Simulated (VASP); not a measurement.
Computed with LDA (Ceperley-Alder, Perdew-Zunger), VASP's LDA PAW potentials (set 64) (plane waves; VASP).

Input for VASP

File KPOINTS:
```
k-points along high-symmetry lines
10
Line-mode
Reciprocal
  0.000000   0.000000   0.000000 ! GAMMA
  0.500000  -0.000000   0.000000 ! M

  0.500000  -0.000000   0.000000 ! M
  0.333333   0.333333   0.000000 ! K

  0.333333   0.333333   0.000000 ! K
  0.000000   0.000000   0.000000 ! GAMMA

  0.000000   0.000000   0.000000 ! GAMMA
  0.000000   0.000000   0.500000 ! A

  0.000000   0.000000   0.500000 ! A
  0.500000  -0.000000   0.500000 ! L

  0.500000  -0.000000   0.500000 ! L
  0.333333   0.333333   0.500000 ! H

  0.333333   0.333333   0.500000 ! H
  0.000000   0.000000   0.500000 ! A

  0.500000  -0.000000   0.500000 ! L
  0.500000  -0.000000   0.000000 ! M

  0.333333   0.333333   0.500000 ! H
  0.333333   0.333333   0.000000 ! K
```

File POSCAR:
```
WC
2.8906290
  0.4999999661  -0.8660253704   0.0000000000
  0.4999999661   0.8660253704   0.0000000000
  0.0000000000   0.0000000000   0.9742701900
W C
1 1
Cart
  0.0000000000   0.0000000000   0.0000000000
  0.4999999661   0.2886757008   0.4871350950
```

INCAR:
```
PREC = Accurate
LASPH = T
NELM = 100
LORBIT = 11
ICHARG = 11   # fixed density
LMAXMIX = 6   # l cut-off of mixed one-centre charges
SIGMA = 0.05   # width (eV)
SYSTEM = WC
LWAVE = F
LREAL = F   # projection in real space or not
ALGO = Normal   # blocked Davidson
ISMEAR = 0
ENCUT = 520   # plane-wave cut-off (eV)
LCHARG = F
EDIFF = 1E-7   # SCF stop (eV)
```

POTCAR, in this order: W_sv C (LDA.64 set). Program: vasp_std. Read from the step before: CHGCAR.

Output of the run:

OSZICAR:
```
       N       E                     dE             d eps       ncg     rms          rms(c)
DAV:   1     0.110568216996E+03    0.11057E+03   -0.99365E+03  2348   0.156E+03
DAV:   2    -0.202582339100E+02   -0.13083E+03   -0.12702E+03  2710   0.382E+02
DAV:   3    -0.236794657190E+02   -0.34212E+01   -0.33592E+01  2802   0.572E+01
DAV:   4    -0.237121046820E+02   -0.32639E-01   -0.32586E-01  2595   0.578E+00
DAV:   5    -0.237123869938E+02   -0.28231E-03   -0.28229E-03  2695   0.563E-01
DAV:   6    -0.237123913668E+02   -0.43730E-05   -0.43724E-05  2666   0.719E-02
DAV:   7    -0.237123914604E+02   -0.93686E-07   -0.93184E-07  2772   0.999E-03
   1 F= -.23712391E+02 E0= -.23711544E+02  d E =-.169510E-02
```

### OUTCAR
```
 val. band max:       11.5646005139   @ k =   0.0000   0.0000   0.2778

 cond. band min:      11.5786777327   @ k =   0.4815   0.0370   0.5000



 k-point     1 :       0.0000    0.0000    0.0000
  band No.  band energies     occupation
      1     -62.2572      2.00000
      2     -26.4950      2.00000
      3     -26.3914      2.00000
      4     -26.3914      2.00000
      5      -3.1642      2.00000
      6       6.8238      2.00000
      7       7.8238      2.00000
      8       7.8238      2.00000
      9      11.3934      2.00000
     10      14.5171      0.00000
     11      14.5171      0.00000
     12      16.9620      0.00000
     13      16.9621      0.00000

 k-point     2 :       0.0556    0.0000    0.0000
  band No.  band energies     occupation
      1     -62.2552      2.00000
      2     -26.4913      2.00000
      3     -26.4196      2.00000
      4     -26.3978      2.00000
      5      -3.0799      2.00000
      6       6.8547      2.00000
      7       7.7066      2.00000
      8       7.9026      2.00000
      9      11.1247      2.00000
     10      14.4867      0.00000
     11      14.8122      0.00000
     12      16.7938      0.00000
     13      16.9023      0.00000

 k-point     3 :       0.1111    0.0000    0.0000
  band No.  band energies     occupation
      1     -62.2496      2.00000
      2     -26.5001      2.00000
      3     -26.4809      2.00000
      4     -26.4160      2.00000
      5      -2.8340      2.00000
      6       6.8305      2.00000
      7       7.5124      2.00000
      8       8.1330      2.00000
      9      10.5260      2.00000
     10      14.4002      0.00000
     11      15.4791      0.00000
     12      16.3478      0.00000
     13      16.7398      0.00000

 k-point     4 :       0.1667    0.0000    0.0000
  band No.  band energies     occupation
      1     -62.2410      2.00000
      2     -26.6217      2.00000
      3     -26.4649      2.00000
      4     -26.4438      2.00000
...
```

The density is held fixed in this step, so its total energy and stress have no physical meaning. Unless said otherwise, spin-orbit coupling is left out, though it shifts the bands of the heavy elements here.

The compound is WC in the wc structure. It was relaxed first. It is a metal at this level: the "val. band max" and "cond. band min" lines give only the sampled levels just below and above the Fermi level, not the edges of a gap.
